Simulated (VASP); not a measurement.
Method: r2SCAN meta-GGA, VASP's PBE PAW potentials (set 64) (plane waves; VASP 6.6.1).

Input for VASP

INCAR:
```
METAGGA = R2SCAN
NELM = 100
ENCUT = 520   # plane-wave cut-off (eV)
LMIXTAU = .TRUE.
LWAVE = .FALSE.
LREAL = .FALSE.
SYSTEM = HgSe
LASPH = .TRUE.   # aspherical one-centre terms
NSW = 60   # most ionic steps
ALGO = Normal   # blocked Davidson
EDIFF = 1E-6   # SCF stop (eV)
PREC = Accurate
EDIFFG = -0.01   # ionic stop
IBRION = 2   # conjugate gradients
SIGMA = 0.1   # width (eV)
ISIF = 3   # ions, shape and volume
LCHARG = .FALSE.
ISMEAR = 1
LMAXMIX = 6
```

### POSCAR
```
HgSe
1
    0.0000000000     3.0961956269     3.0961956269
    3.0961956269    -0.0000000000     3.0961956269
    3.0961956269     3.0961956269    -0.0000000000
Hg Se
1 1
Direct
  0.0000000000   0.0000000000   0.0000000000
  0.2500000000   0.2500000000   0.2500000000
```

KPOINTS:
```
kpoints
0
Gamma
  9 9 9
0 0 0
```

POTCAR, in this order: Hg Se (PBE.64 set). Program: vasp_std.

What VASP printed:

**OUTCAR**
```
 ion  position               nearest neighbor table
   1  0.000  0.000  0.000-   2 2.68   2 2.68   2 2.68   2 2.68
   2  0.250  0.250  0.250-   1 2.68   1 2.68   1 2.68   1 2.68
  LATTYP: Found a face centered cubic cell.
 ALAT       =     6.1923912538
 Subroutine PRICEL returns:
 Original cell was already a primitive cell.
 Subroutine GETGRP returns: Found 24 space group operations
The static configuration has the point symmetry T_d .
The dynamic configuration has the point symmetry T_d .
 Subroutine INISYM returns: Found 24 space group operations
 Subroutine IBZKPT returns following result:
 Found     35 irreducible k-points:

 Following reciprocal coordinates:
            Coordinates               Weight
  0.000000  0.000000  0.000000      1.000000
  0.111111  0.000000  0.000000      8.000000
  0.222222  0.000000  0.000000      8.000000
  0.333333  0.000000  0.000000      8.000000
  0.444444  0.000000  0.000000      8.000000
  0.111111  0.111111  0.000000      6.000000
  0.222222  0.111111  0.000000     24.000000
  0.333333  0.111111  0.000000     24.000000
  0.444444  0.111111  0.000000     24.000000
...
```

### OSZICAR
```
       N       E                     dE             d eps       ncg     rms          rms(c)
DAV:   1     0.485294931510E+02    0.48529E+02   -0.85578E+03   918   0.124E+03
DAV:   2    -0.646637139491E+02   -0.11319E+03   -0.10721E+03   985   0.280E+02
DAV:   3    -0.695541269004E+02   -0.48904E+01   -0.48649E+01  1070   0.607E+01
DAV:   4    -0.695809833686E+02   -0.26856E-01   -0.26843E-01   985   0.454E+00
DAV:   5    -0.695811239728E+02   -0.14060E-03   -0.14060E-03  1080   0.311E-01    0.714E+00
DAV:   6    -0.640012946894E+02    0.55798E+01   -0.36182E+00   925   0.296E+01    0.946E+00
DAV:   7    -0.641452343833E+02   -0.14394E+00   -0.28948E-01   910   0.652E+00    0.574E+00
DAV:   8    -0.640208485073E+02    0.12439E+00   -0.17572E-01   960   0.408E+00    0.124E+00
DAV:   9    -0.641483133222E+02   -0.12746E+00   -0.75349E-02   920   0.265E+00    0.512E-01
DAV:  10    -0.641414010130E+02    0.69123E-02   -0.58917E-03   925   0.912E-01    0.256E-01
DAV:  11    -0.641471147039E+02   -0.57137E-02   -0.51161E-03   920   0.770E-01    0.109E-01
DAV:  12    -0.641493355394E+02   -0.22208E-02   -0.14935E-03   985   0.342E-01    0.552E-02
DAV:  13    -0.641470819335E+02    0.22536E-02   -0.16098E-03   910   0.395E-01    0.540E-02
DAV:  14    -0.641490619037E+02   -0.19800E-02   -0.39623E-04   910   0.183E-01    0.213E-02
DAV:  15    -0.641493166593E+02   -0.25476E-03   -0.50005E-04   920   0.209E-01    0.859E-03
DAV:  16    -0.641494395575E+02   -0.12290E-03   -0.61972E-05   930   0.800E-02    0.273E-03
DAV:  17    -0.641494473355E+02   -0.77780E-05   -0.31348E-06   985   0.181E-02    0.219E-03
DAV:  18    -0.641494483724E+02   -0.10369E-05   -0.99486E-07   648   0.115E-02    0.157E-03
DAV:  19    -0.641494483669E+02    0.55190E-08   -0.15310E-07   550   0.407E-03
   1 F= -.64149448E+02 E0= -.64149543E+02  d E =-.641494E+02
```

### OUTCAR
```
------------------------ aborting loop because EDIFF is reached ----------------------------------------
  FORCE on cell =-STRESS in cart. coord.  units (eV):
  Direction    XX          YY          ZZ          XY          YZ          ZX
  --------------------------------------------------------------------------------------
  Total       -0.0046537     -0.0046537     -0.0046537      0.0000000     -0.0000000      0.0000000
  in kB       -0.1256003     -0.1256003     -0.1256003      0.0000000     -0.0000000      0.0000000
  external PRESSURE =      -0.1256003 kB  Pullay stress =       0.0000000 kB
  volume of cell :       59.36
      direct lattice vectors                 reciprocal lattice vectors
     0.000000000  3.096195627  3.096195627    -0.161488504  0.161488504  0.161488504
     3.096195627  0.000000000  3.096195627     0.161488504 -0.161488504  0.161488504
     3.096195627  3.096195627  0.000000000     0.161488504  0.161488504 -0.161488504
 POSITION                                       TOTAL-FORCE (eV/Angst)
 -----------------------------------------------------------------------------------
      0.00000      0.00000      0.00000         0.000000      0.000000      0.000000
      1.54810      1.54810      1.54810        -0.000000     -0.000000     -0.000000
 -----------------------------------------------------------------------------------
    total drift:                                0.000000      0.000000      0.000000
  FREE ENERGIE OF THE ION-ELECTRON SYSTEM (eV)
  ---------------------------------------------------
  free  energy   TOTEN  =       -64.1494483669 eV

  energy  without entropy=      -64.1497315681  energy(sigma->0) =      -64.14954277

 reached required accuracy - stopping structural energy minimisation
```
(Selected blocks of OUTCAR.)

The compound is HgSe in the zinc blende structure. It was relaxed first, which changed the volume by +6 %. The start is the result of an earlier pass.
